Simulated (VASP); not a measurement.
These are PBE GGA, VASP's PBE PAW potentials (set 64) (plane waves; VASP) values and carry that method's errors.

Input for VASP

### POSCAR
```
ZnS(110) slab
1
    6.3042747424     0.0000000000     0.0000000000
   -0.0000000000     6.6659738393     0.0000000000
    0.0000000000     0.0000000000    30.5067182493
Zn S
16 16
Direct
  0.0191761042   0.8712334801   0.7094001079
  0.5191761042   0.6287665199   0.7094001079
  0.9914874608   0.4282850955   0.6608005712
  0.4914874608   0.0717149045   0.6608005712
  0.0001937670   0.9170891193   0.5950646716
  0.5001937670   0.5829108807   0.5950646716
  0.0004726575   0.4163920735   0.5312750293
  0.5004726575   0.0836079265   0.5312750293
  0.0004726575   0.9163920735   0.4687249707
  0.5004726575   0.5836079265   0.4687249707
  0.0001937670   0.4170891193   0.4049353284
  0.5001937670   0.0829108807   0.4049353284
  0.9914874608   0.9282850955   0.3391994288
  0.4914874608   0.5717149045   0.3391994288
  0.0191761042   0.3712334801   0.2905998921
  0.5191761042   0.1287665199   0.2905998921
  0.3712000387   0.9191787730   0.7265215117
  0.8712000387   0.5808212270   0.7265215117
  0.3683659955   0.4109091080   0.6595601536
  0.8683659955   0.0890908920   0.6595601536
  0.3743293498   0.9158832139   0.5943539315
  0.8743293498   0.5841167861   0.5943539315
  0.3747746264   0.4164158551   0.5319340551
  0.8747746264   0.0835841449   0.5319340551
  0.3747746264   0.9164158551   0.4680659449
  0.8747746264   0.5835841449   0.4680659449
  0.3743293498   0.4158832139   0.4056460685
  0.8743293498   0.0841167861   0.4056460685
  0.3683659955   0.9109091080   0.3404398464
  0.8683659955   0.5890908920   0.3404398464
  0.3712000387   0.4191787730   0.2734784883
  0.8712000387   0.0808212270   0.2734784883
```

### KPOINTS
```
Automatic mesh
0
Gamma
3 3 1
0 0 0
```

INCAR:
```
! general
SYSTEM =ZnS(110) slab
PREC   =Normal
ENCUT  =400   ! plane-wave cut-off (eV)
LREAL  =Auto   ! projection in real space or not
LASPH  =T

! electronic loop
EDIFF  =1E-5
NELM   =100   ! most electronic steps
NELMIN =4
ALGO   =Normal
LMAXMIX=4

! smearing
ISMEAR =0   ! Gaussian
SIGMA  =0.05   ! width (eV)

! functional
GGA    =PE

! ions
IBRION =2
NSW    =120
ISIF   =2
EDIFFG =-0.03

! output
LWAVE  =T
LCHARG =F

! other
LDIPOL =T
IDIPOL =3
DIPOL  =0.5 0.5 0.5
```

POTCAR, in this order: Zn S (PBE.64 set). Program: vasp_std.

The resulting files:

File OUTCAR:
```
 ion  position               nearest neighbor table
   1  0.019  0.871  0.709-  18 2.21  17 2.30  20 2.31
   2  0.519  0.629  0.709-  17 2.21  18 2.30  19 2.31
   3  0.991  0.428  0.661-  18 2.37  19 2.38  20 2.39  22 2.39
   4  0.491  0.072  0.661-  17 2.37  20 2.38  19 2.39  21 2.39
   5  0.000  0.917  0.595-  22 2.36  21 2.36  24 2.36  20 2.42
   6  0.500  0.583  0.595-  21 2.36  22 2.36  23 2.36  19 2.42
   7  0.000  0.416  0.531-  24 2.36  23 2.36  22 2.36  26 2.36
   8  0.500  0.084  0.531-  23 2.36  24 2.36  21 2.36  25 2.36
   9  0.000  0.916  0.469-  26 2.36  25 2.36  28 2.36  24 2.36
  10  0.500  0.584  0.469-  25 2.36  26 2.36  27 2.36  23 2.36
  11  0.000  0.417  0.405-  28 2.36  27 2.36  26 2.36  30 2.42
  12  0.500  0.083  0.405-  27 2.36  28 2.36  25 2.36  29 2.42
  13  0.991  0.928  0.339-  32 2.37  29 2.38  30 2.39  28 2.39
  14  0.491  0.572  0.339-  31 2.37  30 2.38  29 2.39  27 2.39
  15  0.019  0.371  0.291-  32 2.21  31 2.30  30 2.31
  16  0.519  0.129  0.291-  31 2.21  32 2.30  29 2.31
  17  0.371  0.919  0.727-   2 2.21   1 2.30   4 2.37
  18  0.871  0.581  0.727-   1 2.21   2 2.30   3 2.37
  19  0.368  0.411  0.660-   2 2.31   3 2.38   4 2.39   6 2.42
  20  0.868  0.089  0.660-   1 2.31   4 2.38   3 2.39   5 2.42
  21  0.374  0.916  0.594-   6 2.36   5 2.36   8 2.36   4 2.39
  22  0.874  0.584  0.594-   5 2.36   6 2.36   7 2.36   3 2.39
  23  0.375  0.416  0.532-   8 2.36   6 2.36   7 2.36  10 2.36
  24  0.875  0.084  0.532-   7 2.36   5 2.36   8 2.36   9 2.36
  25  0.375  0.916  0.468-  10 2.36  12 2.36   9 2.36   8 2.36
  26  0.875  0.584  0.468-   9 2.36  11 2.36  10 2.36   7 2.36
  27  0.374  0.416  0.406-  12 2.36  11 2.36  10 2.36  14 2.39
  28  0.874  0.084  0.406-  11 2.36  12 2.36   9 2.36  13 2.39
  29  0.368  0.911  0.340-  16 2.31  13 2.38  14 2.39  12 2.42
  30  0.868  0.589  0.340-  15 2.31  14 2.38  13 2.39  11 2.42
  31  0.371  0.419  0.273-  16 2.21  15 2.30  14 2.37
  32  0.871  0.081  0.273-  15 2.21  16 2.30  13 2.37
  LATTYP: Found a simple orthorhombic cell.
 ALAT       =     6.3042747424
 B/A-ratio  =     1.0573736253
 C/A-ratio  =     4.8390527849
 Subroutine PRICEL returns:
 Original cell was already a primitive cell.
 Subroutine GETGRP returns: Found  4 space group operations
...
```

### OSZICAR
```
...
DAV:   2    -0.107573311583E+03   -0.24463E-02   -0.25967E-02  1688   0.570E-01    0.148E-01
DAV:   3    -0.107573357039E+03   -0.45456E-04   -0.19492E-03  1632   0.331E-01    0.110E-01
DAV:   4    -0.107573353209E+03    0.38296E-05   -0.24504E-04  1864   0.225E-01    0.771E-02
DAV:   5    -0.107573372499E+03   -0.19290E-04   -0.98688E-05  1776   0.859E-02    0.304E-02
DAV:   6    -0.107573387341E+03   -0.14842E-04   -0.10733E-04  1560   0.672E-02    0.170E-02
DAV:   7    -0.107573388024E+03   -0.68374E-06   -0.74044E-06   848   0.164E-02
  10 F= -.10757339E+03 E0= -.10757339E+03  d E =-.126177E-01
       N       E                     dE             d eps       ncg     rms          rms(c)
DAV:   1    -0.107562699948E+03    0.10687E-01   -0.15054E+01  1376   0.975E+00    0.748E-01
DAV:   2    -0.107572676262E+03   -0.99763E-02   -0.10588E-01  1688   0.110E+00    0.287E-01
DAV:   3    -0.107572774656E+03   -0.98394E-04   -0.69268E-03  1624   0.602E-01    0.221E-01
DAV:   4    -0.107572729757E+03    0.44900E-04   -0.87834E-04  1880   0.438E-01    0.152E-01
DAV:   5    -0.107572769509E+03   -0.39752E-04   -0.44470E-04  2256   0.173E-01    0.602E-02
DAV:   6    -0.107572801450E+03   -0.31941E-04   -0.30310E-04  1736   0.109E-01    0.351E-02
DAV:   7    -0.107572798533E+03    0.29175E-05   -0.19451E-05   848   0.430E-02
  11 F= -.10757280E+03 E0= -.10757280E+03  d E =-.120282E-01
       N       E                     dE             d eps       ncg     rms          rms(c)
DAV:   1    -0.107571025733E+03    0.17757E-02   -0.50987E+00  1376   0.567E+00    0.411E-01
DAV:   2    -0.107574259764E+03   -0.32340E-02   -0.34636E-02  1648   0.583E-01    0.169E-01
DAV:   3    -0.107574279503E+03   -0.19738E-04   -0.20420E-03  1608   0.290E-01    0.128E-01
DAV:   4    -0.107574260992E+03    0.18511E-04   -0.26513E-04  1824   0.262E-01    0.870E-02
DAV:   5    -0.107574270574E+03   -0.95827E-05   -0.12690E-04  1792   0.973E-02    0.356E-02
DAV:   6    -0.107574278306E+03   -0.77312E-05   -0.11352E-04  1576   0.761E-02    0.209E-02
DAV:   7    -0.107574277047E+03    0.12582E-05   -0.62935E-06   832   0.207E-02
  12 F= -.10757428E+03 E0= -.10757428E+03  d E =-.135068E-01
       N       E                     dE             d eps       ncg     rms          rms(c)
DAV:   1    -0.107575846171E+03   -0.15679E-02   -0.12534E+00  1376   0.284E+00    0.402E-01
DAV:   2    -0.107578057006E+03   -0.22108E-02   -0.24788E-02  1560   0.403E-01    0.148E-01
DAV:   3    -0.107578007230E+03    0.49776E-04   -0.78072E-04  1544   0.119E-01    0.111E-01
DAV:   4    -0.107577964791E+03    0.42438E-04   -0.13689E-04  1768   0.158E-01    0.698E-02
DAV:   5    -0.107577958207E+03    0.65842E-05   -0.91215E-05  1552   0.491E-02
  13 F= -.10757796E+03 E0= -.10757796E+03  d E =-.368116E-02
       N       E                     dE             d eps       ncg     rms          rms(c)
DAV:   1    -0.107577487719E+03    0.47707E-03   -0.80213E-01  1376   0.228E+00    0.336E-01
DAV:   2    -0.107578891505E+03   -0.14038E-02   -0.16026E-02  1568   0.314E-01    0.112E-01
DAV:   3    -0.107578861645E+03    0.29860E-04   -0.47832E-04  1544   0.769E-02    0.816E-02
DAV:   4    -0.107578838013E+03    0.23632E-04   -0.79122E-05  1616   0.107E-01    0.487E-02
DAV:   5    -0.107578835679E+03    0.23342E-05   -0.44730E-05  1200   0.461E-02
  14 F= -.10757884E+03 E0= -.10757884E+03  d E =-.455863E-02
       N       E                     dE             d eps       ncg     rms          rms(c)
DAV:   1    -0.107579703614E+03   -0.86560E-03   -0.15574E+00  1376   0.317E+00    0.373E-01
DAV:   2    -0.107581968867E+03   -0.22653E-02   -0.25328E-02  1584   0.394E-01    0.156E-01
DAV:   3    -0.107581917153E+03    0.51713E-04   -0.69409E-04  1552   0.129E-01    0.116E-01
DAV:   4    -0.107581874574E+03    0.42580E-04   -0.14395E-04  1744   0.141E-01    0.741E-02
DAV:   5    -0.107581868312E+03    0.62619E-05   -0.80655E-05  1496   0.615E-02
  15 F= -.10758187E+03 E0= -.10758187E+03  d E =-.303263E-02
       N       E                     dE             d eps       ncg     rms          rms(c)
DAV:   1    -0.107581688595E+03    0.18598E-03   -0.13955E+00  1376   0.301E+00    0.357E-01
DAV:   2    -0.107583693110E+03   -0.20045E-02   -0.22704E-02  1568   0.360E-01    0.140E-01
DAV:   3    -0.107583644348E+03    0.48762E-04   -0.54114E-04  1552   0.727E-02    0.105E-01
DAV:   4    -0.107583609019E+03    0.35329E-04   -0.10573E-04  1448   0.396E-02    0.621E-02
DAV:   5    -0.107583605961E+03    0.30577E-05   -0.50739E-05  1336   0.876E-02
  16 F= -.10758361E+03 E0= -.10758361E+03  d E =-.477028E-02
       N       E                     dE             d eps       ncg     rms          rms(c)
DAV:   1    -0.107575615843E+03    0.79932E-02   -0.55855E+00  1376   0.602E+00    0.712E-01
DAV:   2    -0.107583733813E+03   -0.81180E-02   -0.90887E-02  1564   0.735E-01    0.287E-01
DAV:   3    -0.107583528369E+03    0.20544E-03   -0.23020E-03  1560   0.199E-01    0.217E-01
DAV:   4    -0.107583368833E+03    0.15954E-03   -0.49144E-04  1752   0.233E-01    0.134E-01
DAV:   5    -0.107583349294E+03    0.19539E-04   -0.28139E-04  1880   0.119E-01    0.599E-02
DAV:   6    -0.107583363753E+03   -0.14459E-04   -0.11575E-04  1600   0.539E-02    0.366E-02
DAV:   7    -0.107583357535E+03    0.62179E-05   -0.56238E-05  1528   0.452E-02
  17 F= -.10758336E+03 E0= -.10758336E+03  d E =-.452186E-02
       N       E                     dE             d eps       ncg     rms          rms(c)
DAV:   1    -0.107581894095E+03    0.14697E-02   -0.16150E+00  1376   0.323E+00    0.363E-01
DAV:   2    -0.107584248152E+03   -0.23541E-02   -0.25970E-02  1548   0.390E-01    0.168E-01
DAV:   3    -0.107584184413E+03    0.63739E-04   -0.61534E-04  1544   0.832E-02    0.127E-01
DAV:   4    -0.107584130006E+03    0.54406E-04   -0.12983E-04  1688   0.933E-02    0.776E-02
DAV:   5    -0.107584125800E+03    0.42067E-05   -0.87251E-05  1552   0.631E-02
  18 F= -.10758413E+03 E0= -.10758413E+03  d E =-.529012E-02
       N       E                     dE             d eps       ncg     rms          rms(c)
DAV:   1    -0.107582234562E+03    0.18954E-02   -0.16390E+00  1376   0.323E+00    0.495E-01
DAV:   2    -0.107585837000E+03   -0.36024E-02   -0.39766E-02  1752   0.620E-01    0.187E-01
DAV:   3    -0.107585728085E+03    0.10891E-03   -0.13618E-03  1552   0.153E-01    0.156E-01
DAV:   4    -0.107585665759E+03    0.62327E-04   -0.21797E-04  1696   0.179E-01    0.106E-01
DAV:   5    -0.107585662522E+03    0.32370E-05   -0.14509E-04  1544   0.380E-02    0.505E-02
DAV:   6    -0.107585663472E+03   -0.95063E-06   -0.32218E-05  1200   0.354E-02
  19 F= -.10758566E+03 E0= -.10758566E+03  d E =-.153767E-02
       N       E                     dE             d eps       ncg     rms          rms(c)
DAV:   1    -0.107585667067E+03   -0.45459E-05   -0.34402E-05  1072   0.328E-02    0.141E-02
DAV:   2    -0.107585667047E+03    0.20322E-07   -0.91175E-06   832   0.412E-02    0.823E-03
DAV:   3    -0.107585667257E+03   -0.21013E-06   -0.24220E-06   864   0.190E-02    0.534E-03
DAV:   4    -0.107585667780E+03   -0.52233E-06   -0.22134E-06   880   0.655E-03
  20 F= -.10758567E+03 E0= -.10758567E+03  d E =-.154198E-02
       N       E                     dE             d eps       ncg     rms          rms(c)
DAV:   1    -0.107585811260E+03   -0.14400E-03   -0.70709E-01  1376   0.212E+00    0.218E-01
DAV:   2    -0.107586792245E+03   -0.98098E-03   -0.10932E-02  1576   0.269E-01    0.997E-02
DAV:   3    -0.107586764969E+03    0.27276E-04   -0.29552E-04  1576   0.920E-02    0.792E-02
DAV:   4    -0.107586748408E+03    0.16560E-04   -0.54453E-05  1408   0.868E-02    0.543E-02
DAV:   5    -0.107586744626E+03    0.37823E-05   -0.52430E-05  1188   0.309E-02
  21 F= -.10758674E+03 E0= -.10758674E+03  d E =-.107685E-02
```

OUTCAR:
```
------------------------ aborting loop because EDIFF is reached ----------------------------------------
  FORCE on cell =-STRESS in cart. coord.  units (eV):
  Direction    XX          YY          ZZ          XY          YZ          ZX
  --------------------------------------------------------------------------------------
  Total       -1.5391300     -2.0034496     -1.4190185      0.0000000      0.0000000      0.0000000
  in kB       -1.9234976     -2.5037720     -1.7733906      0.0000000      0.0000000      0.0000000
  external PRESSURE =      -2.0668867 kB  Pullay stress =       0.0000000 kB
  volume of cell :     1282.02
      direct lattice vectors                 reciprocal lattice vectors
     6.304274742  0.000000000  0.000000000     0.158622529  0.000000000  0.000000000
     0.000000000  6.665973839  0.000000000     0.000000000  0.150015590  0.000000000
     0.000000000  0.000000000 30.506718249     0.000000000  0.000000000  0.032779665
  FREE ENERGIE OF THE ION-ELECTRON SYSTEM (eV)
  ---------------------------------------------------
  free  energy   TOTEN  =      -107.5867446261 eV

  energy  without entropy=     -107.5867446261  energy(sigma->0) =     -107.58674463

 reached required accuracy - stopping structural energy minimisation
```
(Selected blocks of OUTCAR.)

CONTCAR:
```
ZnS(110) slab
   1.00000000000000
     6.3042747423999996    0.0000000000000000    0.0000000000000000
     0.0000000000000000    6.6659738393000003    0.0000000000000000
     0.0000000000000000    0.0000000000000000   30.5067182493000004
  Zn              S
    16    16
Direct
     0.0328540658123819    0.8635764192397186    0.7067261603949559
     0.5328540658123817    0.6364235807602814    0.7067261603949559
     0.9915796663537390    0.4174917251940217    0.6607693945998478
     0.4915796663537388    0.0825082748059784    0.6607693945998478
     0.9949078916393630    0.9161755863884110    0.5937232816512780
     0.4949078916393632    0.5838244136115890    0.5937232816512780
     0.9960558935887438    0.4165477570995126    0.5323423505297290
     0.4960558935887441    0.0834522429004875    0.5323423505297290
     0.9960558935887438    0.9165477570995123    0.4676576494702711
     0.4960558935887441    0.5834522429004877    0.4676576494702711
     0.9949078916393630    0.4161755863884108    0.4062767183487223
     0.4949078916393632    0.0838244136115892    0.4062767183487223
     0.9915796663537390    0.9174917251940216    0.3392306054001520
     0.4915796663537388    0.5825082748059784    0.3392306054001520
     0.0328540658123819    0.3635764192397183    0.2932738396050442
     0.5328540658123817    0.1364235807602816    0.2932738396050442
     0.3737301495740403    0.9292002359799533    0.7250686596698812
     0.8737301495740404    0.5707997640200467    0.7250686596698812
     0.3695147929541602    0.4183121697631123    0.6577167554182433
     0.8695147929541601    0.0816878302368877    0.6577167554182433
     0.3706891722654612    0.9187678213275715    0.5954599519042835
     0.8706891722654609    0.5812321786724285    0.5954599519042835
     0.3706683677121085    0.4169307176448003    0.5310227762014532
     0.8706683677121086    0.0830692823551999    0.5310227762014532
     0.3706683677121085    0.9169307176448001    0.4689772237985471
     0.8706683677121086    0.5830692823551999    0.4689772237985471
     0.3706891722654612    0.4187678213275716    0.4045400480957168
     0.8706891722654609    0.0812321786724284    0.4045400480957168
     0.3695147929541602    0.9183121697631124    0.3422832445817566
     0.8695147929541601    0.5816878302368876    0.3422832445817566
     0.3737301495740403    0.4292002359799532    0.2749313403301186
     0.8737301495740404    0.0707997640200468    0.2749313403301186
```

The cell is a thin slab with vacuum, built from ZnS (wurtzite, the high-temperature form): (110) face.
